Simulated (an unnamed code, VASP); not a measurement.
# Cross-check of SiC between VASP and the unnamed code, part 2 of 2

Aim: how closely do two programs agree when they are given the same cell, functional and k mesh? The structure shown is the end of the unnamed-code relaxation below.

VASP 6.6.1 and the unnamed code.

So far. Step 3 (VASP: single point, PBEsol, pair 1): The run ends at a pressure of 5.23 GPa, with forces up to 2.9e-4 eV/Å.

### 6. VASP: single point, PBEsol, pair 2

Level of this step: PBEsol; plane waves and PAW (Si, C) (VASP).

The same cell, functional, mesh and smearing now go to VASP, with its own data sets.

Contents of INCAR:

```
SYSTEM = SiC
PREC = Accurate
ENCUT = 600
EDIFF = 1E-06
NELM = 120
ISMEAR = -1
SIGMA = 0.02
LREAL = .FALSE.
ALGO = Normal
GGA = PS
NBANDS = 14
LORBIT = 11
LWAVE = .FALSE.
LCHARG = .FALSE.
ISIF = 2
LASPH = .TRUE.
GGA_COMPAT = .FALSE.
EFERMI = MIDGAP
```

Contents of POSCAR:

```
SiC
1.0
    3.0949317012      0.0000000000      0.0000000000
   -1.5474658506      2.6802894762      0.0000000000
    0.0000000000      0.0000000000      5.0795201906
Si C
2 2
Direct
    0.3333333334      0.6666666668      0.0009283117
    0.6666666668      0.3333333334      0.5009283117
    0.6666666668      0.3333333334      0.1250786183
    0.3333333334      0.6666666668      0.6250786183
```

Contents of KPOINTS:

```
Automatic mesh
0
Gamma
10 10 6
0 0 0
```

PAW data sets: Si and C (PBE family, release 64).

Started as:

```sh
mpirun -np 1 vasp_std
```

Numbers of over 12 decimals in the logs are rounded to 6 here.

The log of the run:

```text
[banner, memory and clock lines left out]
running    1 mpi-ranks, on    1 nodes
[...]
[... a notice as in an earlier step ...]

 LDA part: xc-table for (Slater+PW92), standard interpolation
 POSCAR, INCAR and KPOINTS ok, starting setup
[...]
entering main loop
       N       E                     dE             d eps       ncg     rms          rms(c)
DAV:   1     0.332655460620E+02    0.33266E+02   -0.78657E+03  1568   0.114E+03
DAV:   2    -0.321093242730E+02   -0.65375E+02   -0.59534E+02  2254   0.179E+02
DAV:   3    -0.352901299316E+02   -0.31808E+01   -0.31600E+01  2174   0.370E+01
DAV:   4    -0.353213310735E+02   -0.31201E-01   -0.31193E-01  1766   0.440E+00
[...]
DAV:  10    -0.318162970535E+02   -0.13117E-03   -0.57384E-04  1928   0.160E-01    0.537E-02
DAV:  11    -0.318163010973E+02   -0.40437E-05   -0.40250E-05  1928   0.502E-02    0.115E-02
DAV:  12    -0.318163014992E+02   -0.40199E-06   -0.24599E-06  1902   0.110E-02
   1 F= -.31816301E+02 E0= -.31816301E+02  d E =0.000000E+00
```

Hardware: 1 MPI rank of Intel Xeon Platinum 8259CL at 2.50GHz (Skylake/Cascade Lake), shared host.

Parts of OUTCAR (step 6):

```text
  Total       -0.9936019     -0.9936019     -0.9921013      0.0000000      0.0000000      0.0000000
  in kB      -37.7804852    -37.7804852    -37.7234289      0.0000000      0.0000000      0.0000000
  external PRESSURE =     -37.7614664 kB  Pullay stress =       0.0000000 kB

 POSITION                                       TOTAL-FORCE (eV/Angst)
 -----------------------------------------------------------------------------------
      0.00000      1.78686      0.00472         0.000000     -0.000000     -0.001416
      1.54747      0.89343      2.54448        -0.000000      0.000000     -0.001416
      1.54747      0.89343      0.63534         0.000000     -0.000000      0.001416
      0.00000      1.78686      3.17510        -0.000000      0.000000      0.001416
 -----------------------------------------------------------------------------------
    total drift:                               -0.000000     -0.000000     -0.000431

  FREE ENERGIE OF THE ION-ELECTRON SYSTEM (eV)
  ---------------------------------------------------
  free  energy   TOTEN  =       -31.8163014992 eV

  energy  without entropy=      -31.8163014992  energy(sigma->0) =      -31.81630150

[... 1 part as in an earlier step ...]

[... 2 further parts left out ...]
[key lines of the parts left out:]
E-fermi :   9.1503
```

The run ends at a pressure of -3.78 GPa, with forces up to 0.0014 eV/Å.

### 7. Comparison

Compared:

```tsv
quantity	unnamed code	VASP	difference
pressure (GPa)	-4.00	-3.78	-0.22
gap on the k mesh (eV)	2.314	2.303	+0.011
```

A gap on the mesh is an upper bound, since the band edges may lie between its points.

### 8. The unnamed code: relaxation, PBEsol

This run makes the geometry at which the two programs are then compared. The cell compared in this pair holds 39.68 Å³, against 42.14 Å³ for the pair before.

The structure compared here is the end of the unnamed-code relaxation.

Contents of input.yaml:

```yaml
crystal:
  lattice:
    - [3.0759067683, 0.0, 0.0]
    - [-1.5379533842, 2.663813401, 0.0]
    - [0.0, 0.0, 5.0476739745]
  atoms:
    - { symbol: Si, position: [0.3333333333, 0.6666666667, 0.0009130906] }
    - { symbol: Si, position: [0.6666666667, 0.3333333333, 0.5009130906] }
    - { symbol: C, position: [0.6666666667, 0.3333333333, 0.1250938394] }
    - { symbol: C, position: [0.3333333333, 0.6666666667, 0.6250938394] }
kpoints:
  mp_grid: { grid: [10, 10, 6] }
scf:
  occupations: { method: fermi_dirac, width: 0.02 }
hamiltonian:
  xc: pbesol
  pseudopotentials: { kind: paw, paw: { folder: soft_1 }, xc_functional: pbe }
basis:
  ecutwfc: 600
output:
  forces: true
  stress: true
relax:
  f_tol: 0.005
  max_steps: 70
  cell: { stress_tol: 0.02, p_target: 10 }
```

Started as:

```sh
dft run input.yaml --threads 4 --pin off --max-ram 10240MiB --backend cpu --events-out ev --progress --plain --runs-dir out
```

The log of the run:

```text
[...]
Crystal: 4 atoms, lattice volume = 41.359 Å³
Basis set: ecut = 600 eV, 1389 PW (Γ), exchange–correlation on 50×50×90 points (8 copies of the dense FFT grid, shifted against one another)
Bands: 12, of which v1, the nominal top of the filled ones, is band 8 counted from 1 (7 counted from 0)
Symmetry: 12 space group operations
[...]
k-points: 56 of 600 (time reversal used)
[...]
cell:  # Å, volume = 39.6824 Å³
    - [3.034091, 2.8475043395259764e-11, -2.6397835821441326e-18]
    - [-1.517045, 2.627600, 1.5651599565233077e-18]
    - [-4.331980092273688e-18, 4.647599321122957e-19, 4.977486]
  atoms:
    - { symbol: Si, position: [0.333333, 0.666667, 0.000889539] }
    - { symbol: Si, position: [0.666667, 0.333333, 0.500890] }
    - { symbol: C, position: [0.666667, 0.333333, 0.125117] }
    - { symbol: C, position: [0.333333, 0.666667, 0.625117] }
[key lines of the parts left out:]
SCF converged after 5 iterations
Free energy (F): -1737.365134 eV
Fermi energy:    11.205283 eV
P = ⅓ Tr σ = 9.9927 GPa (99.927 kbar)
```

Together with a second run for the bands (not shown), it took 7.6 s on 4 threads of Arm Neoverse V1, shared host.

### 9. VASP: single point, PBEsol, pair 3

The same cell, functional, mesh and smearing now go to VASP, with its own data sets.

INCAR is that of step 6.

Contents of POSCAR:

```
SiC
1.0
    3.0340909747      0.0000000000      0.0000000000
   -1.5170454874      2.6275998615      0.0000000000
    0.0000000000      0.0000000000      4.9774861198
Si C
2 2
Direct
    0.3333333334      0.6666666668      0.0008895393
    0.6666666668      0.3333333334      0.5008895393
    0.6666666668      0.3333333334      0.1251173907
    0.3333333334      0.6666666668      0.6251173907
```

KPOINTS is that of step 6.

Started as:

```sh
mpirun -np 1 vasp_std
```

The log of the run:

```text
[... set-up lines as in an earlier step ...]
 entering main loop
       N       E                     dE             d eps       ncg     rms          rms(c)
DAV:   1     0.337433538391E+02    0.33743E+02   -0.80340E+03  1568   0.115E+03
DAV:   2    -0.324358796675E+02   -0.66179E+02   -0.60274E+02  2200   0.185E+02
DAV:   3    -0.355922782745E+02   -0.31564E+01   -0.31377E+01  2108   0.379E+01
DAV:   4    -0.356208260734E+02   -0.28548E-01   -0.28539E-01  1850   0.435E+00
[...]
DAV:  10    -0.317696660975E+02   -0.11151E-03   -0.52131E-04  1952   0.156E-01    0.528E-02
DAV:  11    -0.317696702478E+02   -0.41502E-05   -0.28789E-05  1958   0.450E-02    0.118E-02
DAV:  12    -0.317696704396E+02   -0.19188E-06   -0.21214E-06  1804   0.976E-03
   1 F= -.31769670E+02 E0= -.31769670E+02  d E =0.000000E+00
```

From OUTCAR (step 9):

```text
  Total        2.5349010      2.5349010      2.5309483     -0.0000000      0.0000000      0.0000000
  in kB      102.3466670    102.3466670    102.1870743     -0.0000000      0.0000000      0.0000000
  external PRESSURE =     102.2934695 kB  Pullay stress =       0.0000000 kB

 POSITION                                       TOTAL-FORCE (eV/Angst)
 -----------------------------------------------------------------------------------
     -0.00000      1.75173      0.00443        -0.000000     -0.000000      0.000419
      1.51705      0.87587      2.49317         0.000000      0.000000      0.000419
      1.51705      0.87587      0.62277        -0.000000     -0.000000     -0.000419
     -0.00000      1.75173      3.11151         0.000000      0.000000     -0.000419
 -----------------------------------------------------------------------------------
    total drift:                               -0.000000     -0.000000      0.000156

  FREE ENERGIE OF THE ION-ELECTRON SYSTEM (eV)
  ---------------------------------------------------
  free  energy   TOTEN  =       -31.7696704396 eV

  energy  without entropy=      -31.7696704396  energy(sigma->0) =      -31.76967044

[... 1 part as in an earlier step ...]

[... 2 further parts left out ...]
[key lines of the parts left out:]
E-fermi :   9.7884
```

The run ends at a pressure of 10.23 GPa, with forces up to 4.2e-4 eV/Å.

### 10. Differences

The two programs side by side:

```tsv
quantity	unnamed code	VASP	difference
pressure (GPa)	9.99	10.23	-0.24
gap on the k mesh (eV)	2.215	2.204	+0.011
```

A gap on the mesh is an upper bound, since the band edges may lie between its points.

### 11. What came out

| Item | Value |
| --- | --- |
| difference in gap on the k mesh (single point, PBEsol, pair 1) | 0.011 eV |
| difference in gap on the k mesh (single point, PBEsol, pair 2) | 0.011 eV |
| difference in gap on the k mesh (single point, PBEsol, pair 3) | 0.011 eV |

In words: The difference in gap on the k mesh is 0.011 eV (single point, PBEsol, pair 3), within the 0.08 eV picked in this series as the mark of a large difference. 3 further pairs of this series are not shown here. Such differences can come from data sets, numerical settings and the points named under the comparisons, not from the functional's error against experiment.

[Lines on the potential files, build, host, timing and source positions are cut from VASP's logs without a mark.]

[Logs are printed without paths, hosts, clocks, repeated set-up lines and the standing remarks that a program may print on its own settings, such as how far it seeks lower states.]

[Hosts, paths, dates, database ids (printed as entryN), source tags and the programs' standing remarks are cut or masked in the printed files.]

[VASP runs that did not converge can be left out without a line of their own.]
